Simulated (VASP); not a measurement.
Output of a VASP run:

File OSZICAR:
```
       N       E                     dE             d eps       ncg     rms          rms(c)
DAV:   1     0.217988199801E+03    0.21799E+03   -0.16059E+04   748   0.103E+03
DAV:   2    -0.384405248357E+02   -0.25643E+03   -0.25271E+03   841   0.294E+02
DAV:   3    -0.499443913500E+02   -0.11504E+02   -0.11281E+02   915   0.571E+01
DAV:   4    -0.501065257055E+02   -0.16213E+00   -0.16122E+00   864   0.670E+00
DAV:   5    -0.501091231052E+02   -0.25974E-02   -0.25945E-02   925   0.741E-01    0.251E+01
DAV:   6    -0.487701537784E+02    0.13390E+01   -0.64623E+00   850   0.129E+01    0.118E+01
DAV:   7    -0.485774920527E+02    0.19266E+00   -0.73990E-01   835   0.417E+00    0.401E+00
DAV:   8    -0.485543248099E+02    0.23167E-01   -0.11825E-01   895   0.201E+00    0.476E-01
DAV:   9    -0.485528933342E+02    0.14315E-02   -0.82465E-03   901   0.478E-01    0.199E-01
DAV:  10    -0.485526439798E+02    0.24935E-03   -0.20379E-03   879   0.264E-01    0.702E-02
DAV:  11    -0.485526529195E+02   -0.89397E-05   -0.28648E-04   895   0.812E-02    0.213E-02
DAV:  12    -0.485526526372E+02    0.28229E-06   -0.27588E-05   868   0.267E-02    0.102E-02
DAV:  13    -0.485526529330E+02   -0.29588E-06   -0.25604E-06   629   0.881E-03
   1 F= -.48552653E+02 E0= -.48543485E+02  d E =-.183354E-01
```

### OUTCAR
```
------------------------ aborting loop because EDIFF is reached ----------------------------------------
  FORCE on cell =-STRESS in cart. coord.  units (eV):
  Direction    XX          YY          ZZ          XY          YZ          ZX
  --------------------------------------------------------------------------------------
  Total        5.0603511      3.5575898      5.2883944      0.0000000      0.0000000      0.0377377
  in kB       79.4325037     55.8436087     83.0121082      0.0000000      0.0000000      0.5923702
  external PRESSURE =      72.7627402 kB  Pullay stress =       0.0000000 kB
  volume of cell :      102.07
      direct lattice vectors                 reciprocal lattice vectors
     4.590075000 -1.675756000  0.000000000     0.108930682 -0.298372794  0.062340010
     4.590075000  1.675756000  0.000000000     0.108930682  0.298372794  0.062340010
    -3.797074000  0.000000000  6.634870000     0.000000000  0.000000000  0.150718854
  FREE ENERGIE OF THE ION-ELECTRON SYSTEM (eV)
  ---------------------------------------------------
  free  energy   TOTEN  =       -48.5526529330 eV

  energy  without entropy=      -48.5343175366  energy(sigma->0) =      -48.54348523
```
(Selected blocks of OUTCAR.)

**POSCAR**
```
TaAs2
1
    4.5900750000    -1.6757560000     0.0000000000
    4.5900750000     1.6757560000     0.0000000000
   -3.7970740000     0.0000000000     6.6348700000
Ta As
2 4
Direct
  0.8425100000   0.8425100000   0.8038400000
  0.1574900000   0.1574900000   0.1961600000
  0.1397500000   0.1397500000   0.5278400000
  0.8602500000   0.8602500000   0.4721600000
  0.5943500000   0.5943500000   0.8940800000
  0.4056500000   0.4056500000   0.1059200000
```

Reconstruct the remaining input files.

One answer among several that fit: the input of the run itself, PBEsol GGA, plane waves, VASP's PBE PAW potentials (set 64).

**INCAR**
```
SYSTEM = TaAs2
PREC = Accurate
ENCUT = 300
EDIFF = 1E-6
NELM = 100
ALGO = Normal
LREAL = .FALSE.
LASPH = .TRUE.
ISMEAR = -1
SIGMA = 0.1
GGA = PS
LMAXMIX = 6
LWAVE = .FALSE.
LCHARG = .FALSE.
ISIF = 2
```

KPOINTS:
```
Automatic mesh
0
Gamma
4 4 2
0 0 0
```

POTCAR, in this order: Ta_pv As (PBE.64 set). Program: vasp_std.

At this cut-off the stress carries a Pulay error, which pulls relaxed volumes low.

The structure comes from a computed database's TaAs2 entry; how it stands against other phases isn't given here. The cell was not relaxed at this level, and its volume differs by -5.9 % from the start's. The k-mesh is coarse (spacing up to 0.51 per Å, 2π included), so the numbers may not be converged in it.
